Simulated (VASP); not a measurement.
# MnF2 with PBE + U: from relaxation to properties, part 7 of 13

Aim: relax MnF2 with PBE + U, compute its properties on that cell and hold them against experiment. The start is a cell from a database of measured crystal structures.

VASP 6.6.1, plane waves and PAW; the level of theory is named at each step.

Still holding for the runs below: The magnetic order is the lowest of the few collinear ones that converged above; longer or canted patterns were not tried.

So far, gap on the k-mesh (eV): step 2 (magnetic order: ferromagnetic) 2.75; step 3 (magnetic order: antiferromagnetic within the cell) 3.86; step 6 (magnetic order: antiferromagnetic, q = (1/2, 1/2, 0)) 3.53; step 8 (full relaxation (PBE + U)) 3.87. The relaxed cell has a = 4.963, c = 3.351 Å (conventional setting).

### Step 9. Second relaxation

Level of this step: PBE, DFT+U (Mn d 5 eV), spin-polarised from an antiferromagnetic start; plane waves and PAW (Mn_pv, F) (VASP).

The basis stayed that of the start cell while the cell moved. A rerun from the cell reached resets it; the error of the finite cutoff stays.

Contents of INCAR:

```
SYSTEM = MnF2
PREC = Accurate
ENCUT = 520
EDIFF = 1E-06
NELM = 100
ISMEAR = 0
SIGMA = 0.05
LREAL = .FALSE.
ALGO = Normal
GGA = PE
NBANDS = 36
ISPIN = 2
MAGMOM = 4.7 -4.7 -0.02 0.02 -0.02 0.02
LDAU = .TRUE.
LDAUTYPE = 2
LDAUL = 2 -1
LDAUU = 5 0
LDAUJ = 0 0
LDAUPRINT = 1
LASPH = .TRUE.
LMAXMIX = 4
LORBIT = 11
LWAVE = .FALSE.
LCHARG = .FALSE.
KPAR = 8
IBRION = 2
NSW = 60
ISIF = 3
EDIFFG = -0.01
```

Contents of POSCAR:

```
MnF2
1.0
    4.9631512457      0.0000000000      0.0000000000
    0.0000000000      4.9631512457      0.0000000000
    0.0000000000      0.0000000000      3.3510814056
Mn F
2 4
Direct
    0.0000000000      0.0000000000      0.0000000000
    0.5000000000      0.5000000000      0.5000000000
    0.3050078831      0.3050078831      0.0000000000
    0.1949921169      0.8050078831      0.5000000000
    0.6949921169      0.6949921169      0.0000000000
    0.8050078831      0.1949921169      0.5000000000
```

Contents of KPOINTS:

```
Automatic mesh
0
Gamma
5 5 7
0 0 0
```

The projector-augmented-wave data sets are Mn_pv and F (PBE family, release 64).

The run is started by

```
$ mpirun -np 8 vasp_std
```

What it wrote:

```text
[... set-up lines as in an earlier step ...]
 entering main loop
       N       E                     dE             d eps       ncg     rms          rms(c)
DAV:   1     0.692814024074E+03    0.69281E+03   -0.30869E+04  3576   0.168E+03
DAV:   2     0.291774548782E+02   -0.66364E+03   -0.62998E+03  3708   0.492E+02
DAV:   3    -0.362885309762E+02   -0.65466E+02   -0.64836E+02  3804   0.166E+02
DAV:   4    -0.375954940680E+02   -0.13070E+01   -0.13045E+01  3856   0.253E+01
DAV:   5    -0.376124368376E+02   -0.16943E-01   -0.16941E-01  3696   0.310E+00    0.198E+01
DAV:   6    -0.362470334937E+02    0.13654E+01   -0.22073E+01  3908   0.352E+01    0.147E+01
DAV:   7    -0.371817210960E+02   -0.93469E+00   -0.19676E+00  3760   0.151E+01    0.912E+00
DAV:   8    -0.358631280160E+02    0.13186E+01   -0.84703E-01  4372   0.113E+01    0.606E+00
DAV:   9    -0.375809751100E+02   -0.17178E+01   -0.18306E-01  3880   0.714E+00    0.101E+00
DAV:  10    -0.375844057007E+02   -0.34306E-02   -0.69880E-02  3784   0.185E+00    0.463E-01
DAV:  11    -0.375853787558E+02   -0.97306E-03   -0.14818E-03  3756   0.322E-01    0.331E-01
DAV:  12    -0.375847373971E+02    0.64136E-03   -0.38688E-03  3580   0.566E-01    0.238E-01
DAV:  13    -0.375848986262E+02   -0.16123E-03   -0.60430E-04  3848   0.165E-01    0.938E-02
DAV:  14    -0.375848843003E+02    0.14326E-04   -0.72765E-05  3588   0.113E-01    0.438E-02
DAV:  15    -0.375848788577E+02    0.54427E-05   -0.65343E-05  3548   0.557E-02    0.196E-02
DAV:  16    -0.375848809895E+02   -0.21319E-05   -0.45837E-06  3760   0.286E-02    0.346E-03
DAV:  17    -0.375848812811E+02   -0.29152E-06   -0.16950E-06  2408   0.923E-03
   1 F= -.37584881E+02 E0= -.37584881E+02  d E =-.375849E+02  mag=     0.0000
 curvature:   0.00 expect dE= 0.000E+00 dE for cont linesearch  0.000E+00
 trial: gam= 0.00000 g(F)=  0.966E-05 g(S)=  0.200E-03 ort = 0.000E+00 (trialstep = 0.100E+01)
 search vector abs. value=  0.210E-03
 bond charge predicted
       N       E                     dE             d eps       ncg     rms          rms(c)
DAV:   1    -0.375880295600E+02   -0.31486E-02   -0.66770E-02  3524   0.236E+00    0.490E-01
DAV:   2    -0.375850991474E+02    0.29304E-02   -0.89646E-03  3540   0.679E-01    0.276E-01
DAV:   3    -0.375850368365E+02    0.62311E-04   -0.71402E-04  3668   0.323E-01    0.109E-01
DAV:   4    -0.375849957725E+02    0.41064E-04   -0.73902E-05  4052   0.803E-02    0.764E-02
DAV:   5    -0.375849786215E+02    0.17151E-04   -0.16479E-05  3632   0.334E-02    0.283E-02
DAV:   6    -0.375849793309E+02   -0.70941E-06   -0.99663E-07  2712   0.124E-02
   2 F= -.37584979E+02 E0= -.37584979E+02  d E =-.980499E-04  mag=     0.0000
 trial-energy change:   -0.000098  1 .order   -0.000100   -0.000210    0.000009
 step:   0.9595(harm=  0.9595)  dis= 0.00023  next Energy=   -37.584982 (dE=-0.101E-03)
 reached required accuracy - stopping structural energy minimisation
```

Wall time 17 s (8 MPI ranks of AMD EPYC 9R45, shared host); peak memory 2.5 GiB; 2.2 min of CPU time.

From OUTCAR (step 9):

```text
   ENCUT  =  520.0 eV  38.22 Ry    6.18 a.u.   9.23  9.23  6.23*2*pi/ulx,y,z

   NELECT =      54.0000    total number of electrons

atom =   1  type =  1  l = 2

 onsite density matrix

spin component  1

  0.9707  0.0000 -0.0167  0.0000 -0.0000
  0.0000  0.9659  0.0000 -0.0151  0.0000
 -0.0167  0.0000  0.9607  0.0000 -0.0000
  0.0000 -0.0151  0.0000  0.9659  0.0000
 -0.0000  0.0000 -0.0000  0.0000  0.9509

spin component  2

  0.0380  0.0000 -0.0211  0.0000 -0.0000
  0.0000  0.0313  0.0000 -0.0186  0.0000
 -0.0211  0.0000  0.0262  0.0000  0.0000
  0.0000 -0.0186  0.0000  0.0313  0.0000
 -0.0000  0.0000  0.0000  0.0000  0.0111

 occupancies and eigenvectors

  o =  0.0102  v =  0.0000  0.0000  0.0000  0.0000  0.0000 -0.6049  0.0000 -0.7963  0.0000  0.0000      0.0000  0.0000  0.0000  0.0000  0.0000  0.0000  0.0000  0.0000  0.0000  0.0000
  o =  0.0111  v =  0.0000  0.0000  0.0000  0.0000  0.0000 -0.0000 -0.0000 -0.0000  0.0000 -1.0000      0.0000  0.0000  0.0000  0.0000  0.0000  0.0000  0.0000  0.0000  0.0000  0.0000
  o =  0.0127  v =  0.0000  0.0000  0.0000  0.0000  0.0000  0.0000 -0.7071  0.0000 -0.7071  0.0000      0.0000  0.0000  0.0000  0.0000  0.0000  0.0000  0.0000  0.0000  0.0000  0.0000
  o =  0.0499  v =  0.0000  0.0000  0.0000  0.0000  0.0000  0.0000 -0.7071  0.0000  0.7071  0.0000      0.0000  0.0000  0.0000  0.0000  0.0000  0.0000  0.0000  0.0000  0.0000  0.0000
  o =  0.0540  v =  0.0000  0.0000  0.0000  0.0000  0.0000 -0.7963  0.0000  0.6049  0.0000  0.0000      0.0000  0.0000  0.0000  0.0000  0.0000  0.0000  0.0000  0.0000  0.0000  0.0000
  o =  0.9483  v = -0.5979  0.0000 -0.8015  0.0000 -0.0000  0.0000  0.0000  0.0000  0.0000  0.0000      0.0000  0.0000  0.0000  0.0000  0.0000  0.0000  0.0000  0.0000  0.0000  0.0000
  o =  0.9508  v =  0.0000 -0.7071 -0.0000 -0.7071 -0.0000  0.0000  0.0000  0.0000  0.0000  0.0000      0.0000  0.0000  0.0000  0.0000  0.0000  0.0000  0.0000  0.0000  0.0000  0.0000
  o =  0.9509  v = -0.0000 -0.0000 -0.0000  0.0000  1.0000  0.0000  0.0000  0.0000  0.0000  0.0000      0.0000  0.0000  0.0000  0.0000  0.0000  0.0000  0.0000  0.0000  0.0000  0.0000
  o =  0.9810  v = -0.0000  0.7071  0.0000 -0.7071  0.0000  0.0000  0.0000  0.0000  0.0000  0.0000      0.0000  0.0000  0.0000  0.0000  0.0000  0.0000  0.0000  0.0000  0.0000  0.0000
  o =  0.9831  v = -0.8015 -0.0000  0.5979  0.0000 -0.0000  0.0000  0.0000  0.0000  0.0000  0.0000      0.0000  0.0000  0.0000  0.0000  0.0000  0.0000  0.0000  0.0000  0.0000  0.0000

atom =   2  type =  1  l = 2

 onsite density matrix

spin component  1

  0.0380  0.0000  0.0211  0.0000  0.0000
  0.0000  0.0313  0.0000  0.0186  0.0000
  0.0211  0.0000  0.0262  0.0000 -0.0000
  0.0000  0.0186  0.0000  0.0313  0.0000
  0.0000  0.0000 -0.0000  0.0000  0.0111

spin component  2

  0.9707  0.0000  0.0167  0.0000  0.0000
  0.0000  0.9659  0.0000  0.0151  0.0000
  0.0167  0.0000  0.9607  0.0000  0.0000
  0.0000  0.0151  0.0000  0.9659  0.0000
  0.0000  0.0000  0.0000  0.0000  0.9509

 occupancies and eigenvectors

  o =  0.0102  v = -0.6049 -0.0000  0.7963  0.0000  0.0000  0.0000  0.0000  0.0000  0.0000  0.0000      0.0000  0.0000  0.0000  0.0000  0.0000  0.0000  0.0000  0.0000  0.0000  0.0000
  o =  0.0111  v = -0.0000  0.0000  0.0000  0.0000 -1.0000  0.0000  0.0000  0.0000  0.0000  0.0000      0.0000  0.0000  0.0000  0.0000  0.0000  0.0000  0.0000  0.0000  0.0000  0.0000
  o =  0.0127  v =  0.0000 -0.7071  0.0000  0.7071 -0.0000  0.0000  0.0000  0.0000  0.0000  0.0000      0.0000  0.0000  0.0000  0.0000  0.0000  0.0000  0.0000  0.0000  0.0000  0.0000
  o =  0.0499  v =  0.0000 -0.7071  0.0000 -0.7071 -0.0000  0.0000  0.0000  0.0000  0.0000  0.0000      0.0000  0.0000  0.0000  0.0000  0.0000  0.0000  0.0000  0.0000  0.0000  0.0000
  o =  0.0540  v = -0.7963 -0.0000 -0.6049  0.0000  0.0000  0.0000  0.0000  0.0000  0.0000  0.0000      0.0000  0.0000  0.0000  0.0000  0.0000  0.0000  0.0000  0.0000  0.0000  0.0000
  o =  0.9483  v =  0.0000  0.0000  0.0000  0.0000  0.0000 -0.5979  0.0000  0.8015 -0.0000 -0.0000      0.0000  0.0000  0.0000  0.0000  0.0000  0.0000  0.0000  0.0000  0.0000  0.0000
  o =  0.9508  v =  0.0000  0.0000  0.0000  0.0000  0.0000 -0.0000 -0.7071  0.0000  0.7071 -0.0000      0.0000  0.0000  0.0000  0.0000  0.0000  0.0000  0.0000  0.0000  0.0000  0.0000
  o =  0.9509  v =  0.0000  0.0000  0.0000  0.0000  0.0000 -0.0000 -0.0000  0.0000  0.0000  1.0000      0.0000  0.0000  0.0000  0.0000  0.0000  0.0000  0.0000  0.0000  0.0000  0.0000
  o =  0.9810  v =  0.0000  0.0000  0.0000  0.0000  0.0000 -0.0000 -0.7071 -0.0000 -0.7071  0.0000      0.0000  0.0000  0.0000  0.0000  0.0000  0.0000  0.0000  0.0000  0.0000  0.0000
  o =  0.9831  v =  0.0000  0.0000  0.0000  0.0000  0.0000 -0.8015  0.0000 -0.5979  0.0000 -0.0000      0.0000  0.0000  0.0000  0.0000  0.0000  0.0000  0.0000  0.0000  0.0000  0.0000

 E-fermi :   0.8629

 spin component 1
 k-point     1 :       0.0000    0.0000    0.0000
  band No.  band energies     occupation
    ...
     23      -1.2654      1.00000
     24      -1.2161      1.00000
     25      -0.9123      1.00000
     26       0.0604      1.00000
     27       0.5220      1.00000
     28       4.4168      0.00000
     29       6.8599      0.00000
     30       7.4443      0.00000
     31       7.5401      0.00000
     32       8.1367      0.00000
    ...

 k-point     2 :       0.2000    0.0000    0.0000
  band No.  band energies     occupation
    ...
     23      -1.3350      1.00000
     24      -1.1892      1.00000
     25      -0.8592      1.00000
     26       0.1772      1.00000
     27       0.5325      1.00000
     28       4.8554      0.00000
     29       6.8790      0.00000
     30       7.4409      0.00000
     31       7.5298      0.00000
     32       8.0750      0.00000
    ...

  Total        0.0062385      0.0062385     -0.0415680      0.0000000      0.0000000      0.0000000
  in kB        0.1208245      0.1208245     -0.8050661      0.0000000      0.0000000      0.0000000
  external PRESSURE =      -0.1878057 kB  Pullay stress =       0.0000000 kB

 POSITION                                       TOTAL-FORCE (eV/Angst)
 -----------------------------------------------------------------------------------
      0.00000      0.00000      0.00000         0.000000      0.000000     -0.000000
      2.48359      2.48359      1.67644         0.000000      0.000000     -0.000000
      1.51479      1.51479      3.35288        -0.001726     -0.001726     -0.000000
      0.96880      3.99838      1.67644         0.001726     -0.001726     -0.000000
      3.45240      3.45240      0.00000         0.001726      0.001726      0.000000
      3.99838      0.96880      1.67644        -0.001726      0.001726      0.000000
 -----------------------------------------------------------------------------------
    total drift:                               -0.000000     -0.000000     -0.000000

  FREE ENERGIE OF THE ION-ELECTRON SYSTEM (eV)
  ---------------------------------------------------
  free  energy   TOTEN  =       -37.5849793309 eV

  energy  without entropy=      -37.5849793309  energy(sigma->0) =      -37.58497933

 magnetization (x)
# of ion       s       p       d       tot
------------------------------------------
    1        0.019   0.017   4.666   4.702
    2       -0.019  -0.017  -4.666  -4.702
    3       -0.002  -0.013   0.000  -0.015
    4        0.002   0.013   0.000   0.015
    5       -0.002  -0.013   0.000  -0.015
    6        0.002   0.013   0.000   0.015
--------------------------------------------------
tot          0.000   0.000  -0.000  -0.000

[... 5 parts as in an earlier step ...]

[... 15 further parts left out ...]
```

CONTCAR:

```
MnF2
   1.00000000000000
     4.9671837438500503   -0.0000000000000000    0.0000000000000000
     0.0000000000000000    4.9671837438500503    0.0000000000000000
     0.0000000000000000    0.0000000000000000    3.3528814682501440
  Mn              F
     2     4
Direct
     0.0000000000000000    0.0000000000000000    0.0000000000000000
     0.5000000000000000    0.5000000000000000    0.5000000000000000
     0.3049592447437411    0.3049592447437411    1.0000000000000000
     0.1950407552562589    0.8049592447437481    0.5000000000000000
     0.6950407552562519    0.6950407552562519    0.0000000000000000
     0.8049592447437481    0.1950407552562589    0.5000000000000000
```

Little changed from the start: no atom moved by 0.005 Å and no cell edge by 0.1 %.

Numbers from this step:

```yaml
free_energy_toten: -37.58 eV
fermi_energy: 0.8629 eV
pressure: -0.01878 GPa
scf_cycles_over_all_ionic_steps: 23
gap_on_the_k_mesh: 3.867 eV
least_direct_gap_on_the_k_mesh: 3.895 eV
```

It ends with a largest force of 0.002 eV/Å and a pressure of -0.02 GPa.

(Part 7 of 13 ends here.)

[Lines on the potential files, build, host, timing and source positions are cut from VASP's logs without a mark.]

[Logs are printed without paths, hosts, clocks, repeated set-up lines and the standing remarks that a program may print on its own settings, such as how far it seeks lower states.]

[Hosts, paths, dates, database ids (printed as entryN), source tags and the programs' standing remarks are cut or masked in the printed files.]

[A measured line is paired with the nearest computed mode of its activity, which favours agreement.]

[In band tables of VASP the shares of atoms and orbitals are scaled to a sum of 1 inside the atoms' spheres.]
